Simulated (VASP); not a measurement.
# Nb4HCS8O in VASP: notebook

One slab, Nb4HCS8O, is run at these levels: PBE+D3(BJ); tasks: single point.

All numbers are computed with VASP 6.6.1; they aren't measurements. Logs are shortened: lines on timing, memory, paths and dates and some standing lists are left out, and cuts for length are marked.

**1. The slab as given**

The cell holds a slab with vacuum, 15 atoms: a = 6.700 Å, b = 6.700 Å, c = 15.150 Å, α = 90.00°, β = 90.00°, γ = 120.00°.

The cell was built by a generator and needn't be a form met in nature.

**2. Single point, PBE+D3(BJ)**

Input file INCAR:

```
SYSTEM = Nb4HCS8O
ALGO = Fast ; EDIFF = 1E-6
ENCUT = 520 ; GGA = PE
ISIF = 2 ; ISMEAR = -1
IVDW = 12 ; LASPH = .TRUE.
LCHARG = .FALSE. ; LREAL = Auto
LWAVE = .FALSE. ; NBANDS = 68
NELM = 100 ; PREC = Accurate
SIGMA = 0.05
```

Input file KPOINTS:

```
k-points
0
G
  3 3 1
  0 0 0
```

Input file POSCAR:

```
Nb4HCS8O
1.0
    6.7000000000      0.0000000000      0.0000000000
   -3.3500000000      5.8023700000      0.0000000000
    0.0000000000      0.0000000000     15.1500000000
Nb S C H O
4 8 1 1 1
Direct
    0.0250827381     -0.0105960093      0.1606618885
    0.0448060963      0.4969951887      0.1598659114
    0.5549381351     -0.0098483516      0.1603750581
    0.5542339408      0.5181807181      0.1594310253
    0.3786757450      0.1691647351      0.2551382916
    0.3774782220      0.1645705601      0.0657188598
    0.3760577775      0.6643664215      0.2644173683
    0.3758218643      0.6651694428      0.0562758704
    0.8790341543      0.1675918938      0.2653119417
    0.8789488520      0.1669183423      0.0563147135
    0.8787348323      0.6629067037      0.2642375889
    0.8804217862      0.6644964207      0.0564585556
    0.4041713241      0.1832396505      0.3779469928
    0.5565055003      0.3494633270      0.3973016906
    0.2744774319      0.0322627566      0.4252967436
```

Potentials or basis: VASP PAW PBE potentials, release 64 (Nb_sv, S, C, H, O).

Launch:

```sh
cat potpaw_PBE.64/Nb_sv/POTCAR potpaw_PBE.64/S/POTCAR potpaw_PBE.64/C/POTCAR potpaw_PBE.64/H/POTCAR potpaw_PBE.64/O/POTCAR > POTCAR
mpirun -np 1 vasp_std > vasp.out
```

OUTCAR:

```text
SYSTEM = Nb4HCS8O
   EDIFF = 1E-6
   ENCUT = 520
   GGA = PE
   ISIF = 2
   ISMEAR = -1
   IVDW = 12
   LASPH = .TRUE.
   LREAL = Auto
   NELM = 100
   PREC = Accurate
 IVDW          = 12

 ion  position               nearest neighbor table
   1  0.025  0.989  0.161-  10 2.46  12 2.46  11 2.46   9 2.46   6 2.50   5 2.50
   2  0.045  0.497  0.160-  10 2.48   8 2.48  12 2.48   7 2.49   9 2.49  11 2.49
   3  0.555  0.990  0.160-  10 2.46   8 2.46   7 2.46   9 2.46   6 2.50   5 2.51
   4  0.554  0.518  0.159-   8 2.45  12 2.46  11 2.47   7 2.47   5 2.49   6 2.50
   5  0.379  0.169  0.255-  13 1.87   4 2.49   1 2.50   3 2.51
   6  0.377  0.165  0.066-   3 2.50   4 2.50   1 2.50
   7  0.376  0.664  0.264-   3 2.46   4 2.47   2 2.49
   8  0.376  0.665  0.056-   4 2.45   3 2.46   2 2.48
   9  0.879  0.168  0.265-   1 2.46   3 2.46   2 2.49
  10  0.879  0.167  0.056-   3 2.46   1 2.46   2 2.48
  11  0.879  0.663  0.264-   1 2.46   4 2.47   2 2.49
  12  0.880  0.664  0.056-   4 2.46   1 2.46   2 2.48
  13  0.404  0.183  0.378-  14 1.11  15 1.19   5 1.87
  14  0.557  0.349  0.397-  13 1.11
  15  0.274  0.032  0.425-  13 1.19

  LATTYP: Found a hexagonal cell.
 ALAT       =     6.7000000000
 C/A-ratio  =     2.2611940299

  Lattice vectors:

 A1 = (   6.7000000000,   0.0000000000,   0.0000000000)
 A2 = (  -3.3500000000,   5.8023700000,   0.0000000000)
 A3 = (   0.0000000000,   0.0000000000,  15.1500000000)

Analysis of symmetry for initial positions (statically):
=====================================================================
 Subroutine PRICEL returns:
 Original cell was already a primitive cell.

 Routine SETGRP: Setting up the symmetry group for a
 hexagonal supercell.

 Subroutine GETGRP returns: Found  1 space group operations
 (whereof  1 operations were pure point group operations)
 out of a pool of 24 trial point group operations.

The static configuration has the point symmetry C_1 .

Analysis of symmetry for dynamics (positions and initial velocities):
=====================================================================
 Subroutine PRICEL returns:
 Original cell was already a primitive cell.

 Routine SETGRP: Setting up the symmetry group for a
 hexagonal supercell.

 Subroutine GETGRP returns: Found  1 space group operations
 (whereof  1 operations were pure point group operations)
 out of a pool of 24 trial point group operations.

The dynamic configuration has the point symmetry C_1 .

[... 120 lines left out ...]
   EFERMI_NEDOS =   21; number of points for ismear=-14 and -15
   IALGO  =     68    algorithm
   IMIX   =      4    mixing-type and parameters
     AMIX     =   0.40;   BMIX     =  1.00
     AMIX_MAG =   1.60;   BMIX_MAG =  1.00
  volume/ion in A,a.u.               =      39.26       264.97
  Fermi-wavevector in a.u.,A,eV,Ry     =   0.938609  1.773714 11.986563  0.880987
  Thomas-Fermi vector in A             =   2.065838
   LORBIT       =      0    0 simple, 1 ext, 2 COOP (PROOUT), +10 PAW based schemes
   GGA     = PE    functional components
   LHFCALC =     F    Hartree Fock is set to
   AEXX    =    0.0000 exact exchange contribution
   IVDW    =    12    specifies the selected vdW correction
   LEPSILON=     F    determine dielectric tensor
   LRPA    =     F    only Hartree local field effects (RPA)
 non-spin polarized calculation
 RMM-DIIS sequential band-by-band and
  energy-cutoff  :      520.00
  volume of cell :      588.97
 maximum number of plane-waves:     15909
 NGX is ok and might be reduce to    50
   NGX = 25   NGY = 25   NGZ = 57

 number of electron     111.0000004 magnetization

 Free energy of the ion-electron system (eV)
  ---------------------------------------------------
  ext. energy  EPLUGINS =         0.00000000
  ---------------------------------------------------
  free energy    TOTEN  =      -105.39974938 eV

  energy without entropy =     -105.35934725  energy(sigma->0) =     -105.37954832

 E-fermi :  -0.4577     XC(G=0):  -5.2197

 val. band max:       -0.6668093814   @ k =   0.3333   0.3333   0.0000
 cond. band min:      -0.4337976846   @ k =   0.0000   0.3333   0.0000
 fundamental gap:      0.2330116969
 Fermi energy:        -0.4577343853

 k-point     1 :       0.0000    0.0000    0.0000
  band No.  band energies     occupation
      1     -55.5423      2.00000
      2     -55.5104      2.00000
      3     -55.4923      2.00000
      4     -55.4819      2.00000
      5     -31.8649      2.00000
      6     -31.8466      2.00000
[... 339 lines left out ...]
     66       2.5699      0.00000
     67       2.7278      0.00000
 [bands above 67 left out]

------------------------ aborting loop because EDIFF is reached ----------------------------------------

 Edisp (eV)   -3.95528

 E8    (eV) :    -1.7025

  FORCE on cell =-STRESS in cart. coord.  units (eV):
  Direction    XX          YY          ZZ          XY          YZ          ZX
  --------------------------------------------------------------------------------------
  -------------------------------------------------------------------------------------
  Total      -2.38230    -1.87051    -0.45960     0.38833    -0.22596    -0.12126
  in kB      -6.48058    -5.08835    -1.25025     1.05638    -0.61469    -0.32986
  external pressure =       -4.27 kB  Pullay stress =        0.00 kB

 VOLUME and BASIS-vectors are now :
 -----------------------------------------------------------------------------
  energy-cutoff  :      520.00
  volume of cell :      588.97
      direct lattice vectors                 reciprocal lattice vectors
     6.700000000  0.000000000  0.000000000     0.149253731  0.086171685  0.000000000
    -3.350000000  5.802370000  0.000000000     0.000000000  0.172343370  0.000000000
     0.000000000  0.000000000 15.150000000     0.000000000  0.000000000  0.066006601

 POSITION                                       TOTAL-FORCE (eV/Angst)
 -----------------------------------------------------------------------------------
     -3.14645      5.74089      2.43403        -0.019894     -0.018442     -0.017767
     -1.36473      2.88375      2.42197        -0.004779      0.047151     -0.004061
      0.40108      5.74523      2.42968         0.014310     -0.006843     -0.007948
      1.97746      3.00668      2.41538         0.020960      0.022534      0.010557
      1.97043      0.98156      3.86535        -0.041910     -0.039393      0.023569
      1.97779      0.95490      0.99564         0.009074     -0.014167      0.031362
      0.29396      3.85490      4.00592        -0.010951     -0.003067     -0.019651
      0.28969      3.85956      0.85258        -0.007349      0.001883      0.025534
      5.32810      0.97243      4.01948         0.018666     -0.002565     -0.052247
      5.32978      0.96852      0.85317        -0.004295     -0.016997      0.051843
      3.66679      3.84643      4.00320         0.010785      0.002383     -0.019859
      3.67276      3.85565      0.85535        -0.002566     -0.005425      0.022451
      2.09410      1.06322      5.72590         0.209754      0.491073     -0.389638
      2.55788      2.02772      6.01912         0.003250      0.008698      0.003033
      1.73092      0.18720      6.44325        -0.195055     -0.466823      0.342821
 -----------------------------------------------------------------------------------
    total drift:                                0.000655      0.006924     -0.005177

  FREE ENERGIE OF THE ION-ELECTRON SYSTEM (eV)
  ---------------------------------------------------
  free  energy   TOTEN  =      -109.3550281862 eV

  energy  without entropy=     -109.3146260640  energy(sigma->0) =     -109.33482713
```

OSZICAR:

```text
N       E                     dE             d eps       ncg     rms          rms(c)
DAV:   1     0.104472674269E+04    0.10447E+04   -0.51786E+04   792   0.137E+03
DAV:   2     0.171685575557E+02   -0.10276E+04   -0.10014E+04   960   0.423E+02
DAV:   3    -0.102281540480E+03   -0.11945E+03   -0.11813E+03   904   0.133E+02
[... 24 lines left out ...]
RMM:  28    -0.105399744143E+03   -0.24085E-05   -0.25501E-05   931   0.156E-02    0.105E-02
RMM:  29    -0.105399746065E+03   -0.19223E-05   -0.18599E-05   890   0.142E-02    0.111E-02
RMM:  30    -0.105399747465E+03   -0.13996E-05   -0.12893E-05   822   0.124E-02    0.113E-02
RMM:  31    -0.105399748478E+03   -0.10129E-05   -0.90197E-06   816   0.107E-02    0.110E-02
RMM:  32    -0.105399749376E+03   -0.89855E-06   -0.64445E-06   744   0.951E-03
   1 F= -.10935503E+03 E0= -.10933483E+03  d E =-.404021E-01
```

stdout:

```text
POSCAR found type information on POSCAR NbS C H O
 POSCAR found :  5 types and      15 ions
 scaLAPACK will be used
 LDA part: xc-table for (Slater+PW92), standard interpolation
 POSCAR, INCAR and KPOINTS ok, starting setup
 FFT: planning ... GRIDC
 FFT: planning ... GRID_SOFT
 FFT: planning ... GRID
 WAVECAR not read
 entering main loop
```

Run time: 5.8 min. Hardware: 1 thread of Intel Xeon 6975P-C (Granite Rapids), shared host; peak memory 0.71 GiB.

What came out:

- Free energy: -109.3550 eV
- Largest force: 0.661 eV/Å
- Band gap on the k mesh: none (metal or under the smearing width)
- Dispersion energy per atom: -0.264 eV

Forces on the atoms (eV/Å):
```
Nb  -0.020 -0.018 -0.018
Nb  -0.005  0.047 -0.004
Nb   0.014 -0.007 -0.008
Nb   0.021  0.023  0.011
S   -0.042 -0.039  0.024
S    0.009 -0.014  0.031
S   -0.011 -0.003 -0.020
S   -0.007  0.002  0.026
S    0.019 -0.003 -0.052
S   -0.004 -0.017  0.052
S    0.011  0.002 -0.020
S   -0.003 -0.005  0.022
C    0.210  0.491 -0.390
H    0.003  0.009  0.003
O   -0.195 -0.467  0.343
```

Levels at points of the mesh, in eV from the Fermi level:
| k point | band 52 | band 53 | band 54 | band 55 | band 56 | band 57 | band 58 | band 59 |
| --- | --- | --- | --- | --- | --- | --- | --- | --- |
| (0.00, 0.00, 0.00) | -1.41 | -1.17 | -0.31 | -0.31 | -0.30 | 0.68 | 1.62 | 2.61 |

Caveat: the k mesh is coarse (spacing up to 0.36 Å⁻¹), so the values aren't converged; the standard files for N, O and F lose accuracy on very short bonds; an odd number of electrons without spin polarisation forces a metal; a magnetic or distorted state may lie lower.

**3. Single point, PBE+D3(BJ)**

Input file INCAR:

```
SYSTEM = Nb4HCS8O
PREC = Accurate ; ENCUT = 520
EDIFF = 1E-7 ; ISMEAR = -1
SIGMA = 0.05 ; LREAL = Auto
LASPH = .True. ; NELM = 100
ALGO = Fast ; ISIF = 2
LWAVE = .False. ; LCHARG = .True.
GGA = PE ; IVDW = 12
LELF = .True. ; LVHAR = .True.
NBANDS = 68
```

Input file KPOINTS:

```
Automatic mesh
0
Gamma
  3 3 1
  0 0 0
```

Input file POSCAR:

```
Nb4HCS8O
1.0
    6.7000000000      0.0000000000      0.0000000000
   -3.3500000000      5.8023700000      0.0000000000
    0.0000000000      0.0000000000     15.1500000000
Nb S C H O
4 8 1 1 1
Direct
    0.0335949282      0.0083241848      0.1611815182
    0.0585227953      0.4898515607      0.1700660066
    0.5388181541     -0.0105129456      0.1527788779
    0.5563172686      0.5146345373      0.1499669967
    0.3733369357      0.1721365580      0.2571353135
    0.3503702847      0.1474569874      0.0537953795
    0.3558914510      0.6049769318      0.2643828383
    0.3839681550      0.6773094442      0.0433993399
    0.8702506271      0.1436654333      0.2592871287
    0.8818845686      0.1783064506      0.0557557756
    0.8967777123      0.6559733350      0.2698481848
    0.9049796998      0.6774817876      0.0690561056
    0.3874483234      0.2063294826      0.3792145215
    0.4921343656      0.3833433580      0.3892013201
    0.2268649797      0.0260583175      0.4146204620
```

Potentials or basis: VASP PAW PBE potentials, release 64 (Nb_sv, S, C, H, O).

Launch:

```sh
cat potpaw_PBE.64/Nb_sv/POTCAR potpaw_PBE.64/S/POTCAR potpaw_PBE.64/C/POTCAR potpaw_PBE.64/H/POTCAR potpaw_PBE.64/O/POTCAR > POTCAR
mpirun -np 1 vasp_std > vasp.out
```

OUTCAR:

```text
SYSTEM = Nb4HCS8O
   PREC = Accurate
   ENCUT = 520
   EDIFF = 1E-7
   ISMEAR = -1
   LREAL = Auto
   LASPH = .True.
   NELM = 100
   ISIF = 2
   GGA = PE
   IVDW = 12
 IVDW          = 12

 ion  position               nearest neighbor table
   1  0.034  0.008  0.161-   9 2.29  12 2.39   5 2.45  10 2.46   6 2.46  11 2.64
   2  0.059  0.490  0.170-   7 2.25   9 2.42  11 2.43  12 2.50  10 2.51   8 2.70
   3  0.539  0.989  0.153-   8 2.46  10 2.48   6 2.51   9 2.51   5 2.57   7 2.80
   4  0.556  0.515  0.150-  12 2.37   7 2.45   8 2.53   5 2.57   6 2.59  11 2.69
   5  0.373  0.172  0.257-  13 1.86   1 2.45   3 2.57   4 2.57
   6  0.350  0.147  0.054-   1 2.46   3 2.51   4 2.59
   7  0.356  0.605  0.264-   2 2.25   4 2.45   3 2.80
   8  0.384  0.677  0.043-   3 2.46   4 2.53   2 2.70
   9  0.870  0.144  0.259-   1 2.29   2 2.42   3 2.51
  10  0.882  0.178  0.056-   1 2.46   3 2.48   2 2.51
  11  0.897  0.656  0.270-   2 2.43   1 2.64   4 2.69
  12  0.905  0.677  0.069-   4 2.37   1 2.39   2 2.50
  13  0.387  0.206  0.379-  14 1.04  15 1.27   5 1.86
  14  0.492  0.383  0.389-  13 1.04
[... 555 lines left out ...]

 E8    (eV) :    -1.6940

  FORCE on cell =-STRESS in cart. coord.  units (eV):
  Direction    XX          YY          ZZ          XY          YZ          ZX
  --------------------------------------------------------------------------------------
  -------------------------------------------------------------------------------------
  Total      -0.44529    -4.58917    -1.31700    -1.62511     8.01978    -2.22327
  in kB      -1.21133   -12.48394    -3.58265    -4.42080    21.81626    -6.04796
  external pressure =       -5.76 kB  Pullay stress =        0.00 kB

 VOLUME and BASIS-vectors are now :
 -----------------------------------------------------------------------------
  energy-cutoff  :      520.00
  volume of cell :      588.97
      direct lattice vectors                 reciprocal lattice vectors
     6.700000000  0.000000000  0.000000000     0.149253731  0.086171685  0.000000000
    -3.350000000  5.802370000  0.000000000     0.000000000  0.172343370  0.000000000
     0.000000000  0.000000000 15.150000000     0.000000000  0.000000000  0.066006601

 POSITION                                       TOTAL-FORCE (eV/Angst)
 -----------------------------------------------------------------------------------
      0.19720      0.04830      2.44190         0.802253     -1.667614     -0.461866
     -1.24890      2.84230      2.57650        -1.728940     -0.344904     -2.568719
      0.29530      5.74137      2.31460         0.925768     -0.507419      0.414927
      2.00330      2.98610      2.27200        -0.214604     -0.787927      0.719851
      1.92470      0.99880      3.89560         1.323721      0.343432     -1.237075
      1.85350      0.85560      0.81500         0.884273      1.055587      0.676293
      0.35780      3.51030      4.00540         1.346924      2.767053      0.717764
      0.30360      3.93000      0.65750         0.177629     -0.596051      1.522401
      5.34940      0.83360      3.92820        -1.722340      0.382553      1.520673
      5.31130      1.03460      0.84470        -0.240329     -0.129809      0.181114
      3.81090      3.80620      4.08820        -1.138766      0.241361     -0.650040
      3.79380      3.93100      1.04620        -0.003725     -0.531221     -1.230698
      1.90470      1.19720      5.74510        -3.078719     -6.390755     -0.703844
      2.01310      2.22430      5.89640         0.531857      1.969354      1.435479
      1.43270      0.15120      6.28150         2.134996      4.196360     -0.336262
 -----------------------------------------------------------------------------------
    total drift:                                0.008923      0.008039     -0.004375

  FREE ENERGIE OF THE ION-ELECTRON SYSTEM (eV)
  ---------------------------------------------------
  free  energy   TOTEN  =      -106.9796697755 eV

  energy  without entropy=     -106.9154742773  energy(sigma->0) =     -106.94757203
```

stdout:

```text
POSCAR found type information on POSCAR NbS C H O
[... 32 lines left out ...]
 num prob  num prob  num prob  num prob  num prob  num prob  num prob  num prob  num prob  num prob  num prob  num prob  num prob  num prob  num prob  num prob  num prob  num prob  num prob  num prob  num prob  num prob  num prob  num prob  num prob  num prob  num prob  num prob  num prob  num prob  num prob  num prob  num prob  num prob  num prob  num prob  num prob  num prob  num prob  num prob  num prob  num prob  num prob  num prob  num prob  num prob  num prob  num prob  num prob  num prob  num prob RMM:  39    -0.103041075852E+03   -0.82284E-07   -0.99052E-07   957   0.461E-03
```

Run time: 7.2 min. Hardware: 1 thread of Intel Xeon 6975P-C (Granite Rapids), shared host; peak memory 0.74 GiB.

What came out:

```yaml
Free_energy: -106.9797 eV
Largest_force: 7.129 eV/Å
Band_gap_on_the_k_mesh: none (metal or under the smearing width)
Dispersion_energy_per_atom: -0.263 eV
```

Forces on the atoms (eV/Å):
```
Nb   0.802 -1.668 -0.462
Nb  -1.729 -0.345 -2.569
Nb   0.926 -0.507  0.415
Nb  -0.215 -0.788  0.720
S    1.324  0.343 -1.237
S    0.884  1.056  0.676
S    1.347  2.767  0.718
S    0.178 -0.596  1.522
S   -1.722  0.383  1.521
S   -0.240 -0.130  0.181
S   -1.139  0.241 -0.650
S   -0.004 -0.531 -1.231
C   -3.079 -6.391 -0.704
H    0.532  1.969  1.435
O    2.135  4.196 -0.336
```

Caveat: the k mesh is coarse (spacing up to 0.36 Å⁻¹), so the values aren't converged; an odd number of electrons without spin polarisation forces a metal; a magnetic or distorted state may lie lower.

(Continued in part 2 of 3.)
